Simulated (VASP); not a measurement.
# VASP 6.6.1 run: LuP

INCAR

```
SIGMA = 0.02
LASPH = .TRUE.
ISMEAR = -1
EDIFF = 1E-9
AMIX = 0.05
ISIF = 2
GGA = PS
IBRION = -1
NSW = 0
LREAL = .FALSE.
PREC = Accurate
ENCUT = 520
NELM = 72
LCHARG = .FALSE.
LWAVE = .FALSE.
NBANDS = 47
```

KPOINTS

```
KPOINTS created by Atomic Simulation Environment
0
Gamma
8 8 8
0 0 0
```

POSCAR

```
Lu P
 1.0000000000000000
    -0.0000000000000000    2.7599572900502949    2.7599572900502949
     2.7599572900502949    0.0000000000000000    2.7599572900502949
     2.7599572900502949    2.7599572900502949   -0.0000000000000000
 Lu  P
   1   1
Cartesian
  0.0000000000000000  0.0000000000000000  0.0000000000000000
  2.7599572900502944  2.7599572900502944  2.7599572900502944
```

The recommended PBE PAW datasets give the neutral cell 14 valence electrons.

Command

```
mpirun -np 1 vasp_std
```

OSZICAR

```
N       E                     dE             d eps       ncg     rms          rms(c)
DAV:   1     0.693537719526E+02    0.69354E+02   -0.39757E+03  4268   0.321E+02
DAV:   2    -0.109414693085E+02   -0.80295E+02   -0.73286E+02  4348   0.125E+02
DAV:   3    -0.142420047528E+02   -0.33005E+01   -0.32549E+01  4428   0.302E+01
DAV:   4    -0.142504484358E+02   -0.84437E-02   -0.84417E-02  4342   0.102E+00
DAV:   5    -0.142504565977E+02   -0.81619E-05   -0.81613E-05  3653   0.293E-02    0.237E+01
DAV:   6    -0.141620136402E+02    0.88443E-01   -0.43643E-03  4453   0.450E-01    0.227E+01
DAV:   7    -0.140983530276E+02    0.63661E-01   -0.89259E-01  4407   0.601E+00    0.854E+00
DAV:   8    -0.140031902413E+02    0.95163E-01   -0.47435E-01  4268   0.508E+00    0.762E+00
DAV:   9    -0.138840633171E+02    0.11913E+00   -0.11047E-01  4187   0.233E+00    0.487E-01
DAV:  10    -0.138849193318E+02   -0.85601E-03   -0.85969E-03  3371   0.249E-01    0.393E-01
...
DAV:  25    -0.138849378658E+02    0.22199E-07   -0.72002E-09  4350   0.536E-04    0.185E-02
DAV:  26    -0.138849377946E+02    0.71143E-07   -0.24580E-08  4244   0.143E-03    0.136E-02
DAV:  27    -0.138849377589E+02    0.35745E-07   -0.10494E-08  4261   0.808E-04    0.116E-02
DAV:  28    -0.138849377488E+02    0.10039E-07   -0.88096E-10  3055   0.199E-04    0.112E-02
DAV:  29    -0.138849377359E+02    0.12982E-07   -0.84357E-10  3744   0.304E-04    0.105E-02
DAV:  30    -0.138849376597E+02    0.76158E-07   -0.48474E-08  4177   0.237E-03    0.310E-03
DAV:  31    -0.138849376477E+02    0.12019E-07   -0.22113E-08  4171   0.811E-04    0.845E-04
DAV:  32    -0.138849376455E+02    0.22226E-08   -0.10420E-09  3373   0.221E-04    0.153E-04
DAV:  33    -0.138849376449E+02    0.51307E-09   -0.12773E-10  1822   0.532E-05
   1 F= -.13884938E+02 E0= -.13884610E+02  d E =-.655623E-03
```

From OUTCAR

```
k-points           NKPTS =     29   k-points in BZ     NKDIM =     29   number of bands    NBANDS=     47

   NELECT =      14.0000    total number of electrons

   dimension x,y,z NGX =    30 NGY =   30 NGZ =   30
   dimension x,y,z NGXF=    60 NGYF=   60 NGZF=   60

  energy-cutoff  :      520.00
  volume of cell :       42.05
      direct lattice vectors                 reciprocal lattice vectors
     0.000000000  2.759957290  2.759957290    -0.181162224  0.181162224  0.181162224
     2.759957290  0.000000000  2.759957290     0.181162224 -0.181162224  0.181162224
     2.759957290  2.759957290  0.000000000     0.181162224  0.181162224 -0.181162224

 k-points in reciprocal lattice and weights: KPOINTS created by Atomic Simulation Env
   0.00000000  0.00000000  0.00000000       0.002
   0.12500000  0.00000000  0.00000000       0.016
   0.25000000  0.00000000  0.00000000       0.016
   0.37500000  0.00000000  0.00000000       0.016
   0.50000000  0.00000000  0.00000000       0.008
   0.12500000  0.12500000  0.00000000       0.012
   0.25000000  0.12500000  0.00000000       0.047
   0.37500000  0.12500000  0.00000000       0.047
   ...

 E-fermi :   4.2486

 k-point     1 :       0.0000    0.0000    0.0000
  band No.  band energies     occupation
      1     -21.7406      2.00000
      2     -21.7406      2.00000
      3     -21.7406      2.00000
      4      -6.6718      2.00000
      5       4.8965      0.00000
      6       4.8965      0.00000
      7       4.8965      0.00000
      8       6.0030      0.00000
      9       6.0030      0.00000
     10       6.0030      0.00000
     11       6.8763      0.00000
     12       6.8763      0.00000
     13       8.6982      0.00000
     14      12.9936      0.00000
     15      19.1683      0.00000
     16      19.1683      0.00000
     17      19.1683      0.00000
     18      21.0220      0.00000
     19      21.0220      0.00000
     20      21.0220      0.00000
     21      23.6473      0.00000
     22      23.6473      0.00000
     23      26.7973      0.00000
     24      31.3330      0.00000
     25      31.3330      0.00000
     26      31.9308      0.00000
     27      31.9308      0.00000
     28      31.9308      0.00000
     29      32.4646      0.00000
     30      32.4646      0.00000
     31      32.4646      0.00000
     32      34.3860      0.00000
     33      34.3860      0.00000
     34      34.3860      0.00000
     35      44.6271      0.00000
     36      44.6327      0.00000
     37      44.6327      0.00000
     38      44.6327      0.00000
     39      45.9135      0.00000
     40      45.9135      0.00000
     41      45.9135      0.00000
     42      47.4339      0.00000
     43      47.4339      0.00000
     44      47.4339      0.00000
     45      47.4555      0.00000
     46      47.4555      0.00000
     47      47.4555      0.00000

 ...

  Total       -0.7482753     -0.7482753     -0.7482753      0.0000000      0.0000000      0.0000000
  in kB      -28.5124750    -28.5124750    -28.5124750      0.0000000      0.0000000      0.0000000
  external PRESSURE =     -28.5124750 kB  Pullay stress =       0.0000000 kB

 POSITION                                       TOTAL-FORCE (eV/Angst)
 -----------------------------------------------------------------------------------
      0.00000      0.00000      0.00000         0.000000     -0.000000      0.000000
      2.75996      2.75996      2.75996         0.000000      0.000000     -0.000000
 -----------------------------------------------------------------------------------
    total drift:                               -0.000000      0.000000      0.000000

  FREE ENERGIE OF THE ION-ELECTRON SYSTEM (eV)
  ---------------------------------------------------
  free  energy   TOTEN  =       -13.8849376449 eV

  energy  without entropy=      -13.8842820215  energy(sigma->0) =      -13.88460983
```

It converged. Results: gap between bands v and c on the k mesh -1.09 eV (bands overlap: a metal); least direct gap on the k mesh 0.23 eV; pressure -2.9 GPa. Band v is the last that the valence electrons fill when counted band by band, and c is the next.

On sound settings PBEsol gives a gap of -1.09 eV on its mesh and a pressure of -2.8 GPa for the intended cell.

The run took about 3.2 min on one core of a shared host (Intel Xeon Platinum 8488C) and held 0.2 GiB at most.
